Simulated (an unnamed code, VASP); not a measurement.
# TiSe2 in two plane-wave programs, part 2 of 3

Aim: how closely do two programs agree when they are given the same cell, functional and k mesh? The cell is taken from a series of runs on this material, whose earlier steps may have relaxed, scaled, displaced or heated it; both programs get it as it stands.

VASP 6.6.1 and the unnamed code.

So far: The starting structure; the unnamed code: zone-centre phonons, PBE, pair 1.

### 3. VASP: zone-centre phonons, PBE, pair 1

Level of this step: PBE, no spin polarisation; plane waves and PAW (Ti_sv, Se) (VASP).

The same cell, functional and mesh now go to VASP, with its own data sets.

Lines of VASP's logs that name or quote its potential files are left out.

File INCAR:

```
SYSTEM = TiSe2
PREC = Accurate
ENCUT = 500
EDIFF = 1E-08
NELM = 120
ISMEAR = 0
SIGMA = 0.01
LREAL = .FALSE.
ALGO = Normal
GGA = PE
NBANDS = 18
LASPH = .TRUE.
LORBIT = 11
LWAVE = .FALSE.
LCHARG = .FALSE.
ISIF = 2
IBRION = 8
GGA_COMPAT = .FALSE.
EFERMI = MIDGAP
NELMDL = -8
KPAR = 2
```

File POSCAR:

```
TiSe2
1.0
    3.3887605962      0.0000000001      0.0000000000
   -1.6943802982      3.0255183131      0.0000000000
    0.0000000000      0.0000000000     30.4600000000
Ti Se
1 2
Direct
    0.3350788401      0.6701576802      0.3282994091
    0.6657939132      0.3315878265      0.3818679982
    0.6657939132      0.3315878265      0.2747308199
```

File KPOINTS:

```
Automatic mesh
0
Gamma
9 9 1
0 0 0
```

Potentials, in the order of the species: Ti_sv and Se (PBE family, release 64).

Run with:

```sh
$ mpirun -np 2 vasp_std
```

Numbers of over 12 decimals in the logs are rounded to 6 here.

What it wrote:

```text
[banner, memory and clock lines left out]
running    2 mpi-ranks, on    1 nodes
 distrk:  each k-point on    1 cores,    2 groups
 distr:  one band on    1 cores,    1 groups

 POSCAR found type information on POSCAR TiSe
 POSCAR found :  2 types and       3 ions
 LDA part: xc-table for (Slater+PW92), standard interpolation
 POSCAR, INCAR and KPOINTS ok, starting setup
 FFT: planning ... GRIDC
 FFT: planning ... GRID_SOFT
 FFT: planning ... GRID
 WAVECAR not read
 entering main loop
       N       E                     dE             d eps       ncg     rms          rms(c)
DAV:   1     0.169632786050E+03    0.16963E+03   -0.10305E+04  1100   0.962E+02
DAV:   2     0.378868822088E+01   -0.16584E+03   -0.16241E+03  1246   0.236E+02
DAV:   3    -0.194669762487E+02   -0.23256E+02   -0.23025E+02  1554   0.831E+01
DAV:   4    -0.206550680088E+02   -0.11881E+01   -0.11851E+01  1262   0.175E+01
DAV:   5    -0.207467102825E+02   -0.91642E-01   -0.91585E-01  1380   0.374E+00
DAV:   6    -0.207475761320E+02   -0.86585E-03   -0.86580E-03  1234   0.467E-01
DAV:   7    -0.207476013322E+02   -0.25200E-04   -0.25200E-04  1382   0.695E-02
DAV:   8    -0.207476015300E+02   -0.19787E-06   -0.19772E-06  1254   0.712E-03    0.122E+01
DAV:   9    -0.199517488964E+02    0.79585E+00   -0.35301E+01  1112   0.434E+01    0.140E+01
DAV:  10    -0.184972259788E+02    0.14545E+01   -0.40553E+01  1200   0.399E+01    0.613E+00
DAV:  11    -0.178122125698E+02    0.68501E+00   -0.31638E+00  1032   0.146E+01    0.114E+00
DAV:  12    -0.178293228118E+02   -0.17110E-01   -0.13929E-01  1156   0.256E+00    0.110E+00
DAV:  13    -0.178184769798E+02    0.10846E-01   -0.47407E-02  1120   0.174E+00    0.253E-01
DAV:  14    -0.178180986630E+02    0.37832E-03   -0.17506E-03  1106   0.341E-01    0.152E-01
[...]
DAV:  23    -0.178180417568E+02   -0.72001E-05   -0.35468E-07  1092   0.351E-03    0.303E-04
DAV:  24    -0.178180455371E+02   -0.37803E-05   -0.60475E-08   900   0.838E-04    0.163E-04
DAV:  25    -0.178180492879E+02   -0.37508E-05   -0.14606E-07   876   0.107E-03    0.296E-04
DAV:  26    -0.178180505947E+02   -0.13068E-05   -0.39624E-08   994   0.114E-03    0.168E-04
DAV:  27    -0.178180509811E+02   -0.38644E-06   -0.26129E-09   828   0.401E-04    0.437E-05
DAV:  28    -0.178180510965E+02   -0.11540E-06    0.38292E-10   720   0.147E-04    0.261E-05
DAV:  29    -0.178180511349E+02   -0.38340E-07    0.93347E-10   586   0.833E-05    0.131E-05
DAV:  30    -0.178180511397E+02   -0.48303E-08    0.11097E-09   530   0.402E-05
   1 F= -.17818051E+02 E0= -.17818051E+02  d E =-.820002-114
 Linear response reoptimize wavefunctions to high precision
DAV:   1    -0.178180511426E+02   -0.28776E-08    0.11218E-09   590   0.191E-05
DAV:   2    -0.178180511426E+02    0.72760E-11    0.11446E-09   532   0.849E-06
DAV:   3    -0.178180511425E+02    0.50932E-10    0.11474E-09   522   0.422E-06
 Linear response DOF=           6
 Linear response progress:
  Degree of freedom:   1/  6
       N       E                     dE             d eps       ncg     rms          rms(c)
RMM:   1    -0.717430373625E+00   -0.71743E+00    0.10586E+01  1503   0.130E+02
RMM:   2    -0.690596782436E+00    0.26834E-01   -0.28188E-01  2430   0.427E+00    0.223E-01
RMM:   3    -0.688312560022E+00    0.22842E-02   -0.22042E-02  2779   0.917E-01    0.117E-01
RMM:   4    -0.688500680365E+00   -0.18812E-03   -0.15957E-02  3087   0.477E-01    0.355E-02
RMM:   5    -0.689952122909E+00   -0.14514E-02   -0.10025E-03  3140   0.163E-01    0.156E-02
RMM:   6    -0.690568167977E+00   -0.61605E-03   -0.33707E-04  3111   0.748E-02    0.771E-03
RMM:   7    -0.690568901288E+00   -0.73331E-06   -0.37178E-05  3163   0.326E-02    0.212E-03
RMM:   8    -0.690538602415E+00    0.30299E-04   -0.57266E-06  3426   0.154E-02    0.121E-03
RMM:   9    -0.690577816117E+00   -0.39214E-04    0.33945E-06  3389   0.712E-03    0.227E-04
RMM:  10    -0.690577240700E+00    0.57542E-06    0.39348E-06  3523   0.358E-03    0.103E-04
RMM:  11    -0.690578162954E+00   -0.92225E-06    0.25385E-06  3408   0.197E-03    0.106E-04
RMM:  12    -0.690583757160E+00   -0.55942E-05    0.24154E-06  3346   0.114E-03    0.471E-05
RMM:  13    -0.690581943811E+00    0.18133E-05    0.18609E-06  3395   0.657E-04    0.315E-05
[...]
RMM:  19    -0.697717058724E+00   -0.41356E-07   -0.23330E-06  2104   0.459E-04    0.110E-05
RMM:  20    -0.697717107851E+00   -0.49127E-07   -0.21820E-06  2065   0.425E-04    0.140E-05
RMM:  21    -0.697716967378E+00    0.14047E-06   -0.20501E-06  1955   0.417E-04    0.645E-06
RMM:  22    -0.697716979320E+00   -0.11942E-07   -0.19497E-06  1893   0.384E-04    0.574E-06
RMM:  23    -0.697716937293E+00    0.42026E-07   -0.18553E-06  1884   0.362E-04    0.466E-06
RMM:  24    -0.697716999324E+00   -0.62030E-07   -0.17810E-06  1775   0.344E-04    0.569E-06
RMM:  25    -0.697716952163E+00    0.47161E-07   -0.16960E-06  1846   0.329E-04    0.631E-06
RMM:  26    -0.697716974727E+00   -0.22564E-07   -0.16298E-06  1727   0.314E-04    0.733E-06
RMM:  27    -0.697716987550E+00   -0.12823E-07   -0.15652E-06  1362   0.301E-04    0.861E-06
RMM:  28    -0.697716982129E+00    0.54208E-08   -0.15040E-06  1205   0.289E-04    0.104E-05
RMM:  29    -0.697716995016E+00   -0.12887E-07   -0.14496E-06   804   0.278E-04    0.119E-05
[...]
RMM:  14    -0.780987561172E+00   -0.13302E-05   -0.32572E-06  1834   0.232E-03    0.815E-05
RMM:  15    -0.780987834667E+00   -0.27349E-06   -0.22851E-06  2021   0.176E-03    0.843E-05
RMM:  16    -0.780988705599E+00   -0.87093E-06   -0.11046E-06  1940   0.140E-03    0.614E-05
RMM:  17    -0.780989521324E+00   -0.81573E-06   -0.91984E-07  1906   0.120E-03    0.162E-05
RMM:  18    -0.780989755752E+00   -0.23443E-06   -0.38968E-07  2094   0.960E-04    0.256E-05
RMM:  19    -0.780989230277E+00    0.52547E-06   -0.41505E-07  1866   0.835E-04    0.654E-06
RMM:  20    -0.780989081396E+00    0.14888E-06    0.44800E-08  1968   0.714E-04    0.112E-05
RMM:  21    -0.780989151609E+00   -0.70213E-07   -0.73854E-07  2089   0.606E-04    0.237E-05
RMM:  22    -0.780989171040E+00   -0.19431E-07   -0.11843E-07  1946   0.532E-04    0.279E-05
RMM:  23    -0.780989176766E+00   -0.57261E-08   -0.57955E-08  1962   0.466E-04    0.398E-05
 first order change of Fermi-energy  -0.27128E-03
 force on displaced ion       1 direction 3 :  -0.000   0.003 -12.837
 Linear response progress:
  Degree of freedom:   4/  6
       N       E                     dE             d eps       ncg     rms          rms(c)
RMM:   1    -0.778872911187E-01   -0.77887E-01   -0.36241E-03  3618   0.142E+00
RMM:   2    -0.737919525545E-01    0.40953E-02   -0.44833E-03  2814   0.362E-01    0.748E-02
RMM:   3    -0.741867988325E-01   -0.39485E-03   -0.11212E-03  3353   0.137E-01    0.448E-02
RMM:   4    -0.747508167826E-01   -0.56402E-03   -0.33119E-04  3282   0.840E-02    0.791E-03
RMM:   5    -0.747219589623E-01    0.28858E-04   -0.96677E-05  3696   0.371E-02    0.506E-03
RMM:   6    -0.747178935932E-01    0.40654E-05   -0.19819E-05  3717   0.161E-02    0.227E-03
RMM:   7    -0.747288608457E-01   -0.10967E-04   -0.39518E-06  3721   0.759E-03    0.139E-03
RMM:   8    -0.747312081069E-01   -0.23473E-05   -0.36542E-06  3593   0.400E-03    0.946E-04
RMM:   9    -0.747347330042E-01   -0.35249E-05    0.33551E-06  3731   0.229E-03    0.227E-04
RMM:  10    -0.747346208281E-01    0.11218E-06    0.17586E-06  3856   0.115E-03    0.120E-04
RMM:  11    -0.747348425714E-01   -0.22174E-06    0.12773E-08  3884   0.589E-04    0.434E-05
RMM:  12    -0.747348994165E-01   -0.56845E-07    0.51470E-07  3891   0.317E-04    0.195E-05
RMM:  13    -0.747347731735E-01    0.12624E-06    0.40189E-08  3901   0.173E-04    0.631E-06
RMM:  14    -0.747347555962E-01    0.17577E-07   -0.34551E-08  3973   0.953E-05    0.515E-06
RMM:  15    -0.747347649942E-01   -0.93980E-08    0.32969E-09  3908   0.544E-05    0.383E-06
 first order change of Fermi-energy  -0.35401E-03
 force on displaced ion       2 direction 1 :  -2.068   0.024  -0.003
 Linear response progress:
  Degree of freedom:   5/  6
       N       E                     dE             d eps       ncg     rms          rms(c)
RMM:   1    -0.790642444864E-01   -0.79064E-01   -0.26820E-03  2192   0.142E+00
RMM:   2    -0.747046296677E-01    0.43596E-02   -0.46022E-03  1746   0.365E-01    0.737E-02
RMM:   3    -0.750839202821E-01   -0.37929E-03   -0.11255E-03  2040   0.137E-01    0.442E-02
RMM:   4    -0.756219998155E-01   -0.53808E-03   -0.31076E-04  1982   0.855E-02    0.106E-02
RMM:   5    -0.756156040725E-01    0.63957E-05   -0.93368E-05  2086   0.442E-02    0.943E-03
RMM:   6    -0.755917597476E-01    0.23844E-04   -0.18653E-05  2087   0.213E-02    0.338E-03
RMM:   7    -0.755977582185E-01   -0.59985E-05   -0.42579E-06  2330   0.102E-02    0.171E-03
RMM:   8    -0.756060362025E-01   -0.82780E-05   -0.30837E-06  2255   0.470E-03    0.714E-04
RMM:   9    -0.756090308877E-01   -0.29947E-05    0.44989E-06  2367   0.242E-03    0.336E-04
RMM:  10    -0.756101857204E-01   -0.11548E-05    0.78679E-07  2374   0.120E-03    0.144E-04
RMM:  11    -0.756096734984E-01    0.51222E-06    0.20205E-06  2350   0.647E-04    0.598E-05
RMM:  12    -0.756098182735E-01   -0.14478E-06   -0.82052E-07  2410   0.357E-04    0.257E-05
RMM:  13    -0.756098946078E-01   -0.76334E-07    0.39025E-07  2382   0.199E-04    0.130E-05
RMM:  14    -0.756098809853E-01    0.13623E-07   -0.16818E-07  2401   0.105E-04    0.510E-06
RMM:  15    -0.756098798125E-01    0.11727E-08    0.11684E-07  2307   0.622E-05    0.691E-06
RMM:  16    -0.756098744079E-01    0.54046E-08   -0.82593E-08  2376   0.353E-05    0.225E-06
 first order change of Fermi-energy  -0.40336E+00
 force on displaced ion       2 direction 2 :   0.000  -2.597   0.181
 Linear response progress:
  Degree of freedom:   6/  6
       N       E                     dE             d eps       ncg     rms          rms(c)
RMM:   1    -0.130262613582E+00   -0.13026E+00    0.10738E-02  2160   0.158E+00
RMM:   2    -0.124761647477E+00    0.55010E-02   -0.48311E-03  1808   0.366E-01    0.128E-01
RMM:   3    -0.124942795610E+00   -0.18115E-03   -0.98869E-04  1747   0.220E-01    0.125E-01
RMM:   4    -0.124851045852E+00    0.91750E-04   -0.46695E-04  1800   0.162E-01    0.569E-02
RMM:   5    -0.124966287057E+00   -0.11524E-03   -0.20263E-04  2035   0.741E-02    0.179E-02
RMM:   6    -0.124994883696E+00   -0.28597E-04   -0.61079E-05  2182   0.421E-02    0.122E-02
RMM:   7    -0.124981257374E+00    0.13626E-04   -0.16292E-05  2132   0.223E-02    0.399E-03
RMM:   8    -0.124984066401E+00   -0.28090E-05   -0.38070E-06  2264   0.106E-02    0.144E-03
RMM:   9    -0.124985458895E+00   -0.13925E-05   -0.11261E-06  2298   0.490E-03    0.101E-03
RMM:  10    -0.124986677305E+00   -0.12184E-05   -0.53176E-07  2243   0.288E-03    0.326E-04
RMM:  11    -0.124986517427E+00    0.15988E-06    0.28632E-07  2301   0.141E-03    0.266E-04
RMM:  12    -0.124986740147E+00   -0.22272E-06   -0.77363E-07  2087   0.942E-04    0.138E-04
RMM:  13    -0.124987200782E+00   -0.46063E-06   -0.14261E-07  2128   0.582E-04    0.127E-04
RMM:  14    -0.124987475550E+00   -0.27477E-06   -0.48159E-07  2282   0.337E-04    0.469E-05
RMM:  15    -0.124987655764E+00   -0.18021E-06    0.24261E-07  2289   0.178E-04    0.430E-05
RMM:  16    -0.124987781929E+00   -0.12617E-06    0.13791E-07  2146   0.140E-04    0.144E-05
RMM:  17    -0.124987787801E+00   -0.58726E-08    0.14113E-07  2249   0.802E-05    0.271E-05
RMM:  18    -0.124987823526E+00   -0.35724E-07    0.70374E-08  2246   0.514E-05    0.153E-05
RMM:  19    -0.124987842117E+00   -0.18591E-07    0.42967E-08  2191   0.363E-05    0.336E-06
RMM:  20    -0.124987850952E+00   -0.88348E-08    0.11640E-08  2192   0.204E-05    0.193E-06
 first order change of Fermi-energy   0.85585E+00
 force on displaced ion       2 direction 3 :  -0.000   0.223  -9.860
 Linear response finished
```

From OUTCAR (step 3):

```text
ion  position               nearest neighbor table
   1  0.335  0.670  0.328-   2 2.57   2 2.57   3 2.57   3 2.57   2 2.58   3 2.58
   2  0.666  0.332  0.382-   1 2.57   1 2.57   1 2.58
   3  0.666  0.332  0.275-   1 2.57   1 2.57   1 2.58

  LATTYP: Found a base centered orthorhombic cell.
 ALAT       =     3.3887605962
 B/A-ratio  =     1.7856193893
 C/A-ratio  =     8.9885369991

 Subroutine GETGRP returns: Found  4 space group operations
 (whereof  2 operations were pure point group operations)

The static configuration has the point symmetry C_1h.
 The point group associated with its full space group is C_2v.

 Found     25 irreducible k-points:

   k-points           NKPTS =     25   k-points in BZ     NKDIM =     25   number of bands    NBANDS=     18

   dimension x,y,z NGX =    28 NGY =   28 NGZ =  224
   dimension x,y,z NGXF=    56 NGYF=   56 NGZF=  448

   ENCUT  =  500.0 eV  36.75 Ry    6.06 a.u.   6.18  6.32 55.54*2*pi/ulx,y,z

   NELECT =      24.0000    total number of electrons

 k-points in reciprocal lattice and weights: Automatic mesh
   0.00000000  0.00000000  0.00000000       0.012
   0.11111111  0.00000000  0.00000000       0.049
   0.22222222  0.00000000  0.00000000       0.049
   0.33333333  0.00000000  0.00000000       0.049
   0.44444444  0.00000000  0.00000000       0.049
   0.00000000  0.11111111  0.00000000       0.025
   0.11111111  0.11111111  0.00000000       0.049
   0.22222222  0.11111111  0.00000000       0.049
   0.33333333  0.11111111  0.00000000       0.049
[...]
0.00000000  0.44444444  0.00000000       0.025
   0.11111111  0.44444444  0.00000000       0.025

 average (electrostatic) potential at core
       1 -84.8131       2 -61.1855       3 -61.1855

  Total        1.6259956      0.5205410      0.0658225      0.0000000      0.0000000      0.0000000
  in kB        8.3417923      2.6705146      0.3376871      0.0000000      0.0000000      0.0000000
  external PRESSURE =       3.7833313 kB  Pullay stress =       0.0000000 kB

  energy-cutoff  :      500.00
  volume of cell :      312.30
      direct lattice vectors                 reciprocal lattice vectors
     3.388760596  0.000000000  0.000000000     0.295093139  0.165260940  0.000000000
    -1.694380298  3.025518313  0.000000000    -0.000000000  0.330521880  0.000000000
     0.000000000  0.000000000 30.460000000     0.000000000  0.000000000  0.032829941

 POSITION                                       TOTAL-FORCE (eV/Angst)
 -----------------------------------------------------------------------------------
     -0.00000      2.02757     10.00000        -0.000000      0.002087      0.000000
      1.69438      1.00323     11.63170         0.000000     -0.001043      0.023750
      1.69438      1.00323      8.36830         0.000000     -0.001043     -0.023750
 -----------------------------------------------------------------------------------
    total drift:                                0.000001     -0.000188     -0.000001

 Eigenvectors and eigenvalues of the dynamical matrix
 ----------------------------------------------------

   1 f  =    9.240194 THz    58.057850 2PiTHz  308.219689 cm-1    38.214354 meV
             X         Y         Z           dx          dy          dz
     -0.000000  2.027574 10.000000     0.000000   -0.000000   -0.876026
      1.694380  1.003225 11.631699     0.000000   -0.011571    0.340816
      1.694380  1.003225  8.368301    -0.000000    0.011571    0.340816

   2 f  =    6.904382 THz    43.381510 2PiTHz  230.305384 cm-1    28.554215 meV
             X         Y         Z           dx          dy          dz
     -0.000000  2.027574 10.000000    -0.000000    0.858966   -0.000000
      1.694380  1.003225 11.631699     0.000000   -0.334614    0.138285
      1.694380  1.003225  8.368301     0.000000   -0.334614   -0.138285

   3 f  =    6.398682 THz    40.204107 2PiTHz  213.437067 cm-1    26.462812 meV
             X         Y         Z           dx          dy          dz
     -0.000000  2.027574 10.000000    -0.000000    0.171186    0.000000
      1.694380  1.003225 11.631699     0.000000   -0.066861   -0.693453
      1.694380  1.003225  8.368301     0.000000   -0.066861    0.693453

   4 f  =    6.203585 THz    38.978273 2PiTHz  206.929318 cm-1    25.655954 meV
             X         Y         Z           dx          dy          dz
     -0.000000  2.027574 10.000000    -0.875925   -0.000000    0.000000
      1.694380  1.003225 11.631699     0.341142    0.000000    0.000000
      1.694380  1.003225  8.368301     0.341142    0.000000   -0.000000

   5 f  =    2.239672 THz    14.072277 2PiTHz   74.707430 cm-1     9.262537 meV
             X         Y         Z           dx          dy          dz
     -0.000000  2.027574 10.000000    -0.000000    0.000000   -0.014555
      1.694380  1.003225 11.631699    -0.000000    0.707012    0.005297
      1.694380  1.003225  8.368301     0.000000   -0.707012    0.005297

   6 f  =    1.960874 THz    12.320534 2PiTHz   65.407711 cm-1     8.109519 meV
             X         Y         Z           dx          dy          dz
     -0.000000  2.027574 10.000000     0.000000   -0.000000   -0.000000
      1.694380  1.003225 11.631699     0.707107    0.000000    0.000000
      1.694380  1.003225  8.368301    -0.707107   -0.000000    0.000000

   7 f/i=    0.000752 THz     0.004723 2PiTHz    0.025075 cm-1     0.003109 meV
             X         Y         Z           dx          dy          dz
     -0.000000  2.027574 10.000000     0.482447    0.000000    0.000000
      1.694380  1.003225 11.631699     0.619372    0.000000    0.000000
      1.694380  1.003225  8.368301     0.619372    0.000000    0.000000

   8 f/i=    0.002220 THz     0.013950 2PiTHz    0.074060 cm-1     0.009182 meV
             X         Y         Z           dx          dy          dz
     -0.000000  2.027574 10.000000     0.000000   -0.482570   -0.000000
      1.694380  1.003225 11.631699     0.000000   -0.619325    0.000150
      1.694380  1.003225  8.368301     0.000000   -0.619325   -0.000150

   9 f/i=    0.003228 THz     0.020284 2PiTHz    0.107687 cm-1     0.013351 meV
             X         Y         Z           dx          dy          dz
     -0.000000  2.027574 10.000000     0.000000    0.000000   -0.482044
      1.694380  1.003225 11.631699     0.000000   -0.000321   -0.619529
      1.694380  1.003225  8.368301     0.000000    0.000321   -0.619529

 ELASTIC MODULI CONTR FROM IONIC RELAXATION (kBar)
 Direction    XX          YY          ZZ          XY          YZ          ZX
 --------------------------------------------------------------------------------
 XX         -39.1422    -17.7237    -98.9138      0.0000      0.0000     -0.0000
 YY         -17.7237    -32.2412    -97.0354     -0.0000      0.0000     -0.0000
 ZZ         -98.9138    -97.0354   -362.6840      0.0000      0.0000     -0.0000
 XY           0.0000     -0.0000      0.0000    -16.1675      0.0000     -0.0000
 YZ           0.0000      0.0000      0.0000      0.0000    -45.5304      0.0000
 ZX          -0.0000     -0.0000     -0.0000     -0.0000      0.0000    -24.1348
 --------------------------------------------------------------------------------
```

This run has no spin polarisation, so a moment on Ti, if there is one, isn't seen. Energies printed during the response cycles are not total energies of the cell.

### 4. Side by side

Known differences besides the potentials themselves: fixed occupations in the unnamed code, narrow Gaussian smearing in VASP; the unnamed code cuts the interaction across the vacuum, VASP repeats the sheet without a dipole correction; the data sets hold 44 valence electrons in the unnamed code (on its PAW soft_1 files) and 24 in VASP; the cutoff is 420 eV in the unnamed code and 500 eV in VASP. Total energies have different zeros and are not compared.

The two programs side by side:

| quantity | unnamed code | VASP | difference |
| --- | --- | --- | --- |
| optical mode 1 (cm⁻¹) | 64.9 | 65.4 | -0.78 % |
| optical mode 2 (cm⁻¹) | 74.2 | 74.7 | -0.65 % |
| optical mode 3 (cm⁻¹) | 205.8 | 206.9 | -0.55 % |
| optical mode 4 (cm⁻¹) | 212.9 | 213.4 | -0.25 % |
| optical mode 5 (cm⁻¹) | 229.4 | 230.3 | -0.41 % |
| optical mode 6 (cm⁻¹) | 307.5 | 308.2 | -0.25 % |

Modes are paired by rising frequency, not by their patterns, so a pair may set unlike modes beside each other; they are those without the splitting of longitudinal modes. Where the cell holds vacuum, a pressure given here is an average over it and none of the material.

[end of part 2 of 3]

[Lines on the potential files, build, host, timing and source positions are cut from VASP's logs without a mark.]

[Logs are printed without paths, hosts, clocks, repeated set-up lines and the standing remarks that a program may print on its own settings, such as how far it seeks lower states.]

[Hosts, paths, dates, database ids (printed as entryN), source tags and the programs' standing remarks are cut or masked in the printed files.]

[VASP runs that did not converge can be left out without a line of their own.]
